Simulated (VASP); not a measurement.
Calculation: PBE GGA with D4 dispersion, VASP's PBE PAW potentials (set 64) (plane waves; VASP 6.6.1).

Input for VASP

**KPOINTS**
```
K-points
0
G
  10 10 5
```

File POSCAR:
```
TiSe2
1.0
  1.7167670294  -2.9735277867   0.0000000000
  1.7167670294   2.9735277867   0.0000000000
  0.0000000000   0.0000000000   5.8125275347
Ti Se
1 2
Cart
  0.0000000000   0.0000000000   0.0000000000
  1.7167670294   0.9911779113   1.5162483997
  1.7167670294  -0.9911779113   4.2962791350
```

INCAR:
```
SYSTEM = TiSe2
PREC = Accurate; ENCUT = 520; LREAL = F
LASPH = T
EDIFF = 1E-7; NELM = 100; ALGO = Normal
LMAXMIX = 4
ISMEAR = 1; SIGMA = 0.1
GGA = PE; IVDW = 13
IBRION = 2; NSW = 30; ISIF = 4
EDIFFG = -0.01
LWAVE = F; LCHARG = F
```

POTCAR, in this order: Ti_sv Se (PBE.64 set). Program: vasp_std.

Output of the run:

OSZICAR:
```
       N       E                     dE             d eps       ncg     rms          rms(c)
DAV:   1     0.202646687692E+03    0.20265E+03   -0.11815E+04  1856   0.149E+03
DAV:   2    -0.803301466024E+00   -0.20345E+03   -0.20106E+03  2096   0.374E+02
DAV:   3    -0.200728702512E+02   -0.19270E+02   -0.18802E+02  2872   0.103E+02
DAV:   4    -0.206077537009E+02   -0.53488E+00   -0.53464E+00  2272   0.178E+01
DAV:   5    -0.206283023179E+02   -0.20549E-01   -0.20547E-01  2880   0.289E+00    0.132E+01
DAV:   6    -0.193703708237E+02    0.12579E+01   -0.39527E+01  2440   0.478E+01    0.990E+00
DAV:   7    -0.182302908954E+02    0.11401E+01   -0.22310E+01  2592   0.324E+01    0.490E+00
DAV:   8    -0.180616185199E+02    0.16867E+00   -0.29393E+00  2312   0.135E+01    0.180E+00
DAV:   9    -0.180248161245E+02    0.36802E-01   -0.37596E-01  2344   0.487E+00    0.361E-01
DAV:  10    -0.180262302850E+02   -0.14142E-02   -0.11219E-02  2032   0.987E-01    0.186E-01
DAV:  11    -0.180262402342E+02   -0.99492E-05   -0.10554E-02  2872   0.710E-01    0.148E-01
DAV:  12    -0.180259160308E+02    0.32420E-03   -0.18319E-03  2480   0.286E-01    0.401E-02
DAV:  13    -0.180259221255E+02   -0.60948E-05   -0.43919E-05  1944   0.599E-02    0.138E-02
DAV:  14    -0.180259195898E+02    0.25358E-05   -0.21529E-05  2936   0.285E-02    0.446E-03
DAV:  15    -0.180259196383E+02   -0.48580E-07   -0.10829E-06  1920   0.688E-03    0.190E-03
DAV:  16    -0.180259195834E+02    0.54958E-07   -0.19512E-07  1488   0.315E-03
   1 F= -.19145671E+02 E0= -.19145520E+02  d E =-.191457E+02
       N       E                     dE             d eps       ncg     rms          rms(c)
DAV:   1    -0.180483862415E+02   -0.22467E-01   -0.18452E+00  1856   0.712E+00    0.500E-01
DAV:   2    -0.180547232211E+02   -0.63370E-02   -0.77206E-02  2128   0.177E+00    0.343E-01
DAV:   3    -0.180546268965E+02    0.96325E-04   -0.42839E-03  2816   0.499E-01    0.207E-01
DAV:   4    -0.180545321553E+02    0.94741E-04   -0.17792E-03  2464   0.270E-01    0.161E-01
DAV:   5    -0.180544893714E+02    0.42784E-04   -0.42265E-04  2272   0.172E-01    0.185E-02
DAV:   6    -0.180544854961E+02    0.38754E-05   -0.32981E-05  2104   0.467E-02    0.863E-03
DAV:   7    -0.180544852369E+02    0.25918E-06   -0.20849E-06  2512   0.113E-02    0.415E-03
DAV:   8    -0.180544852019E+02    0.34971E-07   -0.48530E-07  1936   0.501E-03
   2 F= -.19173866E+02 E0= -.19173495E+02  d E =-.281947E-01
       N       E                     dE             d eps       ncg     rms          rms(c)
DAV:   1    -0.180566837971E+02   -0.21986E-02   -0.56069E-01  1856   0.392E+00    0.278E-01
DAV:   2    -0.180586386461E+02   -0.19548E-02   -0.23353E-02  2152   0.958E-01    0.181E-01
DAV:   3    -0.180586135307E+02    0.25115E-04   -0.11373E-03  2792   0.254E-01    0.110E-01
DAV:   4    -0.180585872629E+02    0.26268E-04   -0.52123E-04  2504   0.146E-01    0.877E-02
DAV:   5    -0.180585707504E+02    0.16512E-04   -0.14075E-04  2272   0.969E-02    0.103E-02
DAV:   6    -0.180585691347E+02    0.16157E-05   -0.10686E-05  2104   0.271E-02    0.492E-03
DAV:   7    -0.180585689134E+02    0.22134E-06   -0.68018E-07  2352   0.661E-03    0.242E-03
DAV:   8    -0.180585689080E+02    0.54051E-08   -0.15273E-07  1200   0.280E-03
   3 F= -.19177673E+02 E0= -.19177309E+02  d E =-.320021E-01
       N       E                     dE             d eps       ncg     rms          rms(c)
DAV:   1    -0.180669759472E+02   -0.84070E-02   -0.40058E-01  1864   0.739E+00    0.557E-01
DAV:   2    -0.180649633061E+02    0.20126E-02   -0.74041E-02  2064   0.200E+00    0.491E-01
DAV:   3    -0.180619295180E+02    0.30338E-02   -0.32518E-02  2464   0.129E+00    0.219E-01
DAV:   4    -0.180609489037E+02    0.98061E-03   -0.43195E-03  2376   0.469E-01    0.441E-02
DAV:   5    -0.180609333654E+02    0.15538E-04   -0.23034E-04  1928   0.131E-01    0.173E-02
DAV:   6    -0.180609331188E+02    0.24665E-06   -0.16194E-05  2488   0.337E-02    0.621E-03
DAV:   7    -0.180609328833E+02    0.23552E-06   -0.23626E-06  2256   0.132E-02    0.202E-03
DAV:   8    -0.180609329216E+02   -0.38296E-07   -0.26874E-07  1904   0.467E-03
   4 F= -.19180416E+02 E0= -.19180020E+02  d E =-.274262E-02
       N       E                     dE             d eps       ncg     rms          rms(c)
DAV:   1    -0.180669430512E+02   -0.60102E-02   -0.36296E-01  1864   0.704E+00    0.529E-01
DAV:   2    -0.180651504289E+02    0.17926E-02   -0.66737E-02  2048   0.189E+00    0.467E-01
DAV:   3    -0.180624048428E+02    0.27456E-02   -0.29353E-02  2472   0.123E+00    0.209E-01
DAV:   4    -0.180615190220E+02    0.88582E-03   -0.38716E-03  2384   0.445E-01    0.415E-02
DAV:   5    -0.180615048883E+02    0.14134E-04   -0.20539E-04  1936   0.124E-01    0.164E-02
DAV:   6    -0.180615046746E+02    0.21367E-06   -0.14439E-05  2488   0.318E-02    0.589E-03
DAV:   7    -0.180615044531E+02    0.22154E-06   -0.21077E-06  2296   0.125E-02    0.191E-03
DAV:   8    -0.180615044810E+02   -0.27919E-07   -0.22715E-07  1608   0.441E-03
   5 F= -.19181325E+02 E0= -.19180972E+02  d E =-.365210E-02
```

File OUTCAR:
```
------------------------ aborting loop because EDIFF is reached ----------------------------------------
  Edisp (eV):   -1.11982
  FORCE on cell =-STRESS in cart. coord.  units (eV):
  Direction    XX          YY          ZZ          XY          YZ          ZX
  --------------------------------------------------------------------------------------
  Total       1.08435     1.08435     1.07357     0.00000     0.00000     0.00000
  in kB      29.27541    29.27541    28.98440     0.00000     0.00000     0.00000
  external pressure =       29.18 kB  Pullay stress =        0.00 kB
  volume of cell :       59.34
      direct lattice vectors                 reciprocal lattice vectors
     1.726125805 -2.989737678  0.000000000     0.289666025 -0.167238753 -0.000000000
     1.726125805  2.989737678  0.000000000     0.289666025  0.167238753 -0.000000000
     0.000000000  0.000000000  5.749669198     0.000000000  0.000000000  0.173923049
  FREE ENERGIE OF THE ION-ELECTRON SYSTEM (eV)
  ---------------------------------------------------
  free  energy   TOTEN  =       -19.1813252039 eV

  energy  without entropy=      -19.1802647418  energy(sigma->0) =      -19.18097172

 reached required accuracy - stopping structural energy minimisation
```
(Selected blocks of OUTCAR.)

**CONTCAR**
```
TiSe2
   1.00000000000000
     1.7261258052685375   -2.9897376776830922    0.0000000000000000
     1.7261258052685375    2.9897376776830922    0.0000000000000000
     0.0000000000000000    0.0000000000000000    5.7496691976028176
  Ti              Se
     1     2
Direct
     0.0000000000000000    0.0000000000000000    0.0000000000000000
     0.3333330000000032    0.6666669999999968    0.2704920803310794
     0.6666669999999968    0.3333330000000032    0.7295079196689206
```

The compound is TiSe2 in the 1T layered structure. This cell is one point of a volume scan, at 0.94 of the reference volume. Symmetry was kept, so distortions that lower it aren't found.
